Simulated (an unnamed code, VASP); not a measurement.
# BaZrSeO2: VASP beside the unnamed code

Wanted: the spread between two codes on one cell, functional and k mesh. The cell is invented: As first built, before any earlier steps moved the atoms or strained the cell (in the runner's words): Se for half of the O in the BaZrO3 structure of space group Pm-3m. It may not be a known or stable phase. The two relaxations start from unlike cells of this crystal (the structure described is the unnamed code's start), so only their ends are compared.

Calculated with the unnamed code; plane waves, with VASP 6.6.1 beside it; LDA.

### 1. Starting point

The structure is tetragonal, space group P4/mmm (No. 123). Conventional cell: a = 4.392 Å, b = 4.392 Å, c = 4.392 Å, α = 90.00°, β = 90.00°, γ = 90.00°. Nearest to Ba lie 8 O at 3.11 Å and 4 Se at 3.11 Å. Nearest to Zr lie 4 O at 2.20 Å and 2 Se at 2.20 Å. O has 2 Zr at 2.20 Å and 4 Ba at 3.11 Å nearest. Se has 2 Zr at 2.20 Å and 4 Ba at 3.11 Å nearest. It derives from BaZrO3. As first built, before any earlier steps moved the atoms or strained the cell (in the runner's words): Se for half of the O in the BaZrO3 structure of space group Pm-3m. Farther neighbours and most contacts between anions are not listed.

### 2. VASP: relaxation of cell and atoms, LDA

The relaxed volume is the usual yardstick between codes: in a stiff, nearly cubic crystal its relative difference is about their pressure difference at one cell divided by the bulk modulus.

Lines of VASP's logs that name or quote its potential files are left out.

Input file INCAR:

```
SYSTEM = BaZrSeO2
PREC = Accurate
ENCUT = 600
EDIFF = 1E-07
NELM = 120
ISMEAR = 0
SIGMA = 0.03
LREAL = .FALSE.
ALGO = Normal
GGA = PW92
NBANDS = 26
LASPH = .TRUE.
LORBIT = 11
LWAVE = .FALSE.
LCHARG = .FALSE.
ISIF = 3
IBRION = 2
NSW = 80
EDIFFG = -0.005
GGA_COMPAT = .FALSE.
NELMIN = 4
EFERMI = MIDGAP
KPAR = 2
```

Input file POSCAR:

```
BaZrSeO2
1.0
    5.2367692459      0.0000000000      0.0000000000
    0.0000000000      4.2461624112      0.0000000000
    0.0000000000      0.0000000000      4.2461624112
Ba Zr O Se
1 1 2 1
Direct
    0.0000000000      0.0000000000      0.0000000000
    0.5000000000      0.5000000000      0.5000000000
    0.5000000000      0.0000000000      0.5000000000
    0.5000000000      0.5000000000      0.0000000000
    0.0000000000      0.5000000000      0.5000000000
```

Input file KPOINTS:

```
Automatic mesh
0
Gamma
6 6 6
0 0 0
```

Potentials, in the order of the species: Ba_sv, Zr_sv, O and Se (LDA family, release 64).

Run with:

```
mpirun -np 2 vasp_std
```

Numbers of over 12 decimals in the logs are rounded to 6 here.

Output:

```text
[banner, memory and clock lines left out]
running    2 mpi-ranks, on    1 nodes
 distrk:  each k-point on    1 cores,    2 groups
 distr:  one band on    1 cores,    1 groups

 POSCAR found type information on POSCAR BaZrO Se
 POSCAR found :  4 types and       5 ions
|                                                                             |
|               ----> ADVICE to this user running VASP <----                  |
|                                                                             |
|     You enforced a specific xc type in the INCAR file but a different       |
|     [... a line on the potential file left out ...]
|     I HOPE YOU KNOW WHAT YOU ARE DOING!                                     |
|                                                                             |

 LDA part: xc-table for (Slater(with rela. corr.)+PW92), standard interpolation
 POSCAR, INCAR and KPOINTS ok, starting setup
 FFT: planning ... GRIDC
 FFT: planning ... GRID_SOFT
 FFT: planning ... GRID
 WAVECAR not read
 entering main loop
       N       E                     dE             d eps       ncg     rms          rms(c)
DAV:   1     0.328743904708E+03    0.32874E+03   -0.22504E+04  2080   0.164E+03
DAV:   2    -0.206538159228E+02   -0.34940E+03   -0.34260E+03  2598   0.358E+02
DAV:   3    -0.451669591736E+02   -0.24513E+02   -0.24416E+02  3154   0.915E+01
DAV:   4    -0.459882114449E+02   -0.82125E+00   -0.82028E+00  3088   0.136E+01
DAV:   5    -0.460097091469E+02   -0.21498E-01   -0.21496E-01  2994   0.154E+00    0.236E+01
DAV:   6    -0.403527655159E+02    0.56569E+01   -0.33064E+01  2524   0.322E+01    0.109E+01
DAV:   7    -0.400121110064E+02    0.34065E+00   -0.40894E+00  2632   0.106E+01    0.654E+00
DAV:   8    -0.399494243535E+02    0.62687E-01   -0.61845E-01  2842   0.477E+00    0.101E+00
DAV:   9    -0.399381365706E+02    0.11288E-01   -0.87093E-02  2830   0.180E+00    0.776E-01
DAV:  10    -0.399383438151E+02   -0.20724E-03   -0.10941E-02  2872   0.703E-01    0.144E-01
DAV:  11    -0.399380198832E+02    0.32393E-03   -0.21075E-03  2588   0.276E-01    0.677E-02
DAV:  12    -0.399380412914E+02   -0.21408E-04   -0.22980E-04  2618   0.102E-01    0.233E-02
DAV:  13    -0.399380369146E+02    0.43768E-05   -0.36713E-05  2676   0.409E-02    0.869E-03
DAV:  14    -0.399380364798E+02    0.43478E-06   -0.55408E-06  2580   0.129E-02    0.370E-03
DAV:  15    -0.399380364363E+02    0.43568E-07   -0.62055E-07  2532   0.513E-03
   1 F= -.39938036E+02 E0= -.39938036E+02  d E =-.399380E+02
 curvature:   0.00 expect dE= 0.000E+00 dE for cont linesearch  0.000E+00
 trial: gam= 0.00000 g(F)=  0.000E+00 g(S)=  0.125E-03 ort = 0.000E+00 (trialstep = 0.100E+01)
 search vector abs. value=  0.125E-03
 bond charge predicted
       N       E                     dE             d eps       ncg     rms          rms(c)
DAV:   1    -0.399385729913E+02   -0.53651E-03   -0.20155E-02  2130   0.974E-01    0.140E-01
DAV:   2    -0.399382195062E+02    0.35349E-03   -0.10001E-03  2684   0.194E-01    0.619E-02
DAV:   3    -0.399381147321E+02    0.10477E-03   -0.20713E-04  2728   0.995E-02    0.282E-02
DAV:   4    -0.399380959515E+02    0.18781E-04   -0.72328E-05  3010   0.475E-02    0.193E-02
DAV:   5    -0.399380962888E+02   -0.33734E-06   -0.52242E-06  2896   0.136E-02    0.552E-03
DAV:   6    -0.399380961233E+02    0.16554E-06   -0.15257E-06  2722   0.749E-03    0.140E-03
DAV:   7    -0.399380961321E+02   -0.88130E-08   -0.77601E-08  1650   0.174E-03
   2 F= -.39938096E+02 E0= -.39938096E+02  d E =-.596959E-04
 trial-energy change:   -0.000060  1 .order   -0.000059   -0.000125    0.000006
 step:   0.9521(harm=  0.9521)  dis= 0.00000  next Energy=   -39.938096 (dE=-0.596E-04)
 reached required accuracy - stopping structural energy minimisation
```

From OUTCAR (step 2):

```text
ion  position               nearest neighbor table
   1  0.000  0.000  0.000-   5 3.00   5 3.00   5 3.00   5 3.00   2 3.98   2 3.98   2 3.98   2 3.98
                             2 3.98   2 3.98   2 3.98   2 3.98
   2  0.500  0.500  0.500-   3 2.12   4 2.12   4 2.12   3 2.12   5 2.62   5 2.62   1 3.98   1 3.98
                             1 3.98   1 3.98   1 3.98   1 3.98   1 3.98   1 3.98
   3  0.500  0.000  0.500-   2 2.12   2 2.12
   4  0.500  0.500  0.000-   2 2.12   2 2.12
   5  0.000  0.500  0.500-   2 2.62   2 2.62   1 3.00   1 3.00   1 3.00   1 3.00

  LATTYP: Found a simple tetragonal cell.
 ALAT       =     4.2461624112
 C/A-ratio  =     1.2332946173

 Subroutine GETGRP returns: Found 16 space group operations
 (whereof 16 operations were pure point group operations)

The static configuration has the point symmetry D_4h.

 Found     40 irreducible k-points:

   k-points           NKPTS =     40   k-points in BZ     NKDIM =     40   number of bands    NBANDS=     26

   dimension x,y,z NGX =    42 NGY =   36 NGZ =   36
   dimension x,y,z NGXF=    84 NGYF=   72 NGZF=   72

   ENCUT  =  600.0 eV  44.10 Ry    6.64 a.u.  10.46  8.48  8.48*2*pi/ulx,y,z

   NELECT =      40.0000    total number of electrons

 k-points in reciprocal lattice and weights: Automatic mesh
   0.00000000  0.00000000  0.00000000       0.005
   0.16666667  0.00000000  0.00000000       0.009
   0.33333333  0.00000000  0.00000000       0.009
   0.50000000  0.00000000  0.00000000       0.005
   0.00000000  0.16666667  0.00000000       0.019
   0.16666667  0.16666667  0.00000000       0.037
   0.33333333  0.16666667  0.00000000       0.037
   0.50000000  0.16666667  0.00000000       0.019
   0.00000000  0.33333333  0.00000000       0.019
[...]
0.33333333  0.50000000  0.50000000       0.009
   0.50000000  0.50000000  0.50000000       0.005

 average (electrostatic) potential at core
       1 -33.7310       2 -79.1007       3 -70.8601       4 -70.8601       5 -59.2254

 E-fermi :   4.5016

 k-point     1 :       0.0000    0.0000    0.0000
  band No.  band energies     occupation
    ...
     16       2.8530      2.00000
     17       2.8530      2.00000
     18       3.3755      2.00000
     19       3.3755      2.00000
     20       3.4143      2.00000
     21       5.2531      0.00000
     22       5.2531      0.00000
     23       5.5838      0.00000
     24       6.3673      0.00000
     25       6.6749      0.00000
    ...

 k-point     2 :       0.1667    0.0000    0.0000
  band No.  band energies     occupation
    ...
     16       2.6786      2.00000
     17       2.8023      2.00000
     18       2.8023      2.00000
     19       3.1658      2.00000
     20       3.1658      2.00000
     21       5.7413      0.00000
     22       5.7413      0.00000
     23       5.7913      0.00000
     24       6.4194      0.00000
     25       7.6356      0.00000
    ...

 k-point     3 :       0.3333    0.0000    0.0000
  band No.  band energies     occupation
    ...
     16       2.0351      2.00000
     17       2.6465      2.00000
     18       2.6465      2.00000
     19       2.9561      2.00000
     20       2.9561      2.00000
     21       6.2035      0.00000
     22       6.5372      0.00000
     23       6.7175      0.00000
     24       6.7175      0.00000
     25       8.5731      0.00000
    ...

  Total       -0.0063683     -0.0022724     -0.0022724      0.0000000      0.0000000      0.0000000
  in kB       -0.1079741     -0.0385283     -0.0385283      0.0000000      0.0000000      0.0000000
  external PRESSURE =      -0.0616769 kB  Pullay stress =       0.0000000 kB

  energy-cutoff  :      600.00
  volume of cell :       94.50
      direct lattice vectors                 reciprocal lattice vectors
     5.242442271  0.000000000 -0.000000000     0.190750789  0.000000000  0.000000000
     0.000000000  4.245604169  0.000000000     0.000000000  0.235537737  0.000000000
     0.000000000  0.000000000  4.245604169     0.000000000  0.000000000  0.235537737

 POSITION                                       TOTAL-FORCE (eV/Angst)
 -----------------------------------------------------------------------------------
      0.00000      0.00000      0.00000         0.000000      0.000000      0.000000
      2.62122      2.12280      2.12280         0.000000      0.000000      0.000000
      2.62122      0.00000      2.12280         0.000000      0.000000      0.000000
      2.62122      2.12280     -0.00000         0.000000      0.000000      0.000000
      0.00000      2.12280      2.12280         0.000000      0.000000      0.000000
 -----------------------------------------------------------------------------------
    total drift:                                0.000000     -0.000000     -0.000000

  FREE ENERGIE OF THE ION-ELECTRON SYSTEM (eV)
  ---------------------------------------------------
  free  energy   TOTEN  =       -39.9380961321 eV

  energy  without entropy=      -39.9380961321  energy(sigma->0) =      -39.93809613

 reached required accuracy - stopping structural energy minimisation

 total charge
# of ion       s       p       d       tot
------------------------------------------
    1        2.012   5.616   0.347   7.974
    2        2.185   6.050   1.418   9.653
    3        1.550   3.402   0.000   4.951
    4        1.550   3.402   0.000   4.951
    5        1.449   2.619   0.020   4.089
--------------------------------------------------
tot          8.745  21.089   1.784  31.618

[... 3 further parts left out ...]
```

(Part 1 of 2 ends here.)

[Lines on the potential files, build, host, timing and source positions are cut from VASP's logs without a mark.]

[Logs are printed without paths, hosts, clocks, repeated set-up lines and the standing remarks that a program may print on its own settings, such as how far it seeks lower states.]

[Hosts, paths, dates, database ids (printed as entryN), source tags and the programs' standing remarks are cut or masked in the printed files.]

[VASP runs that did not converge can be left out without a line of their own.]
